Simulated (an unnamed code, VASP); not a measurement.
# Al26N27 (V_Al) in two plane-wave programs, part 3 of 3

One calculation is typed for both programs; each brings its own data sets. How far apart do they land? Of the first pair: The structure shown is the start of the unnamed-code relaxation below; VASP solves that cell, so the two are compared at the walk's first step.

VASP 6.6.1 and the unnamed code.

So far. Step 6 (VASP: single point, r2SCAN, start cell, pair 2): The run ends at a pressure of -8.03 GPa, with forces up to 3.1 eV/Å.

## Step 9: VASP: single point, r2SCAN, relaxed atoms in a fixed cell, pair 3

Level of this step: r2SCAN, spin-polarised from a ferrimagnetic start; plane waves and PAW (Al, N) (VASP).

The same cell, functional and mesh now go to VASP, with its own data sets.

INCAR

```
SYSTEM = Al26N27
PREC = Accurate
ENCUT = 580
EDIFF = 1E-06
NELM = 200
ISMEAR = 0
SIGMA = 0.01
LREAL = Auto
ALGO = Normal
METAGGA = R2SCAN
LASPH = .TRUE.
NBANDS = 144
ISPIN = 2
MAGMOM = 0 -0 -0 0 -0 -0 -0 -0 -0 -0 0 -0 -0 -0 -0 -0 0 -0 -0 -0 0 -0 -0 -0 0 -0 0 0 -0 -0 0 -0 -0 -0 0.37 -0.03 -0 0.06 -0 -0 0.38 -0.01 -0.58 0.48 -0 -0 0.08 0 0 -0 -0.03 -0 0.06
LORBIT = 11
LWAVE = .FALSE.
LCHARG = .FALSE.
ISIF = 2
ISYM = 0
NUPDOWN = 1
GGA_COMPAT = .FALSE.
LMIXTAU = .TRUE.
NCORE = 2
```

POSCAR

```
Al26N27
1.0
    0.0000000000      6.6525027000      6.6525027000
    6.6525027000      0.0000000000      6.6525027000
    6.6525027000      6.6525027000      0.0000000000
Al N
26 27
Direct
    0.9992304273      0.9998285278      0.0002651371
    0.9992890182      0.9998518737      0.3339180242
    0.9998877260      0.0019105212      0.6660137025
    0.9994256360      0.3335049651      0.0002055811
    0.9994724449      0.3335423850      0.3335321082
    0.9993676205      0.3334831651      0.6671445390
    0.9998295996      0.6656337378      0.0015327028
    0.9994697040      0.6664313338      0.3337125213
    0.9994359532      0.6655372048      0.6666009539
    0.3325494409      0.9999288126      0.0001545741
    0.3299484401      0.0064335199      0.3321441647
    0.3305280017      0.0040887424      0.6657718510
    0.3315547580      0.3338925922      0.0015373813
    0.3323487793      0.3335452667      0.3336988220
    0.3314224948      0.3335270913      0.6665686646
    0.3309956838      0.6650500287      0.0037469288
    0.3303011254      0.6643581561      0.3319201865
    0.6658157472      0.9998694700      0.0003039827
    0.6657964148      0.9998805427      0.3338060528
    0.6656253243      0.9997262630      0.6674638822
    0.6657607059      0.3333038879      0.0002858624
    0.6657824798      0.3333604346      0.3339332059
    0.6678108319      0.3339910922      0.6660330288
    0.6658535014      0.6666276264      0.0001911806
    0.6723687931      0.6640053393      0.3321834996
    0.6699923198      0.6646465140      0.6658069198
    0.0826363034      0.0834394038      0.0840865812
    0.0825771112      0.0843727664      0.4171715703
    0.0824234656      0.0845260292      0.7502853082
    0.0826479604      0.4167106153      0.0846022714
    0.0828177435      0.4169082423      0.4173022423
    0.0825315863      0.4166456265      0.7503668409
    0.0824519050      0.7497719580      0.0846997736
    0.0825718385      0.7497310306      0.4172234352
    0.0511005426      0.7611592615      0.7607430867
    0.4159788823      0.0831402803      0.0842349602
    0.4155339973      0.0842371464      0.4171698829
    0.4159901918      0.0832095756      0.7505747191
    0.4156950902      0.4165359479      0.0846735653
    0.4156575188      0.4166316226      0.4172174033
    0.4270524254      0.3851724625      0.7607347250
    0.4159287748      0.7499954335      0.0838927182
    0.4294757054      0.7635344882      0.3768920559
    0.4283054944      0.7624105171      0.7623029363
    0.7492788572      0.0833683029      0.0840822426
    0.7493580367      0.0834211808      0.4173829559
    0.7492655682      0.0833868976      0.7507194741
    0.7493499491      0.4167090735      0.0841064553
    0.7502639188      0.4166636615      0.4171886737
    0.7504152479      0.4165214969      0.7502961451
    0.7490799257      0.7500416004      0.0842537442
    0.7501473482      0.7496105097      0.4172040652
    0.7491103343      0.7500921555      0.7506052527
```

KPOINTS

```
Points of the shifted mesh
1
Reciprocal
 0.2500000000  0.2500000000  0.2500000000 1
```

The projector-augmented-wave data sets are Al and N (PBE family, release 64).

Command:

```sh
$ mpirun -np 8 vasp_std
```

The program printed:

```text
[... set-up lines as in an earlier step ...]
 entering main loop
       N       E                     dE             d eps       ncg     rms          rms(c)
DAV:   1     0.851952369500E+03    0.85195E+03   -0.10771E+05   576   0.149E+03
DAV:   2    -0.498089235892E+03   -0.13500E+04   -0.12885E+04   736   0.294E+02
DAV:   3    -0.609984934804E+03   -0.11190E+03   -0.11061E+03   672   0.915E+01
DAV:   4    -0.611943111812E+03   -0.19582E+01   -0.19526E+01   680   0.127E+01
[...]
DAV:  18    -0.499293733826E+03   -0.17642E-04   -0.26204E-05   640   0.184E-02    0.163E-02
DAV:  19    -0.499293735636E+03   -0.18099E-05   -0.89480E-06   640   0.976E-03    0.898E-03
DAV:  20    -0.499293735207E+03    0.42824E-06   -0.27960E-06   504   0.590E-03
   1 F= -.49929374E+03 E0= -.49929374E+03  d E =-.149794E-15  mag=     1.0000
```

Parts of OUTCAR (step 9):

```text
  FREE ENERGIE OF THE ION-ELECTRON SYSTEM (eV)
  ---------------------------------------------------
  free  energy   TOTEN  =      -499.2937352073 eV

  energy  without entropy=     -499.2937352073  energy(sigma->0) =     -499.29373521

 magnetization (x)
# of ion       s       p       d       tot
------------------------------------------
    1       -0.000   0.000   0.000   0.000
    2       -0.000  -0.000   0.000  -0.000
    3       -0.003  -0.003   0.000  -0.006
    4       -0.000   0.000   0.000   0.000
    5       -0.000  -0.000   0.000  -0.000
    6       -0.000  -0.000   0.000  -0.000
    7       -0.002  -0.005   0.000  -0.007
    8       -0.000  -0.000   0.000  -0.000
    9       -0.002  -0.002   0.000  -0.004
   10       -0.000  -0.000   0.000  -0.000
   11        0.003   0.006   0.000   0.010
   12       -0.003  -0.004   0.000  -0.007
   13       -0.002  -0.005   0.000  -0.007
[...]
--------------------------------------------------
tot          0.021   0.704   0.000   0.724
```

The run ends at a pressure of -6.83 GPa, with forces up to 0.015 eV/Å.

## Step 10: Differences

What differs besides the data sets and the points named for the pairs above, as far as they apply: site moments are counted in spheres of each program's own size. Total energies have different zeros and are not compared.

Compared:

| quantity | unnamed code | VASP | difference |
| --- | --- | --- | --- |
| total moment, fixed by the input (μB) | 1.00 | 1.00 | 0.00 |
| moment on N43 (μB) | -0.58 | -0.55 | -0.02 |
| moment on N44 (μB) | 0.48 | 0.47 | +0.02 |
| moment on N41 (μB) | 0.38 | 0.36 | +0.01 |
| moment on N35 (μB) | 0.37 | 0.36 | +0.01 |
| moment on N47 (μB) | 0.08 | 0.07 | +0.01 |
| moment on N38 (μB) | 0.06 | 0.05 | 0.00 |
| moment on N53 (μB) | 0.06 | 0.05 | 0.00 |

The largest component of a force difference here is 12 meV/Å.

## Step 11: Outcome

| Quantity | Value |
| --- | --- |
| r.m.s. force difference (single point, r2SCAN, start cell, pair 1) | 0.85 % of the r.m.s. force |
| r.m.s. force difference (single point, r2SCAN, start cell, pair 2) | 0.76 % of the r.m.s. force |
| difference in moment on N43 (single point, r2SCAN, relaxed atoms in a fixed cell, pair 3) | -0.025 μB |

What this shows: The r.m.s. force difference is 0.85 % of the r.m.s. force (single point, r2SCAN, start cell, pair 1), within the 3 % picked in this series as the mark of a large difference. 1 further pair of this series is not shown here. How closely two codes agree says nothing of how well the functional describes the real material.

[Lines on the potential files, build, host, timing and source positions are cut from VASP's logs without a mark.]

[Logs are printed without paths, hosts, clocks, repeated set-up lines and the standing remarks that a program may print on its own settings, such as how far it seeks lower states.]

[Hosts, paths, dates, database ids (printed as entryN), source tags and the programs' standing remarks are cut or masked in the printed files.]

[VASP runs that did not converge can be left out without a line of their own.]
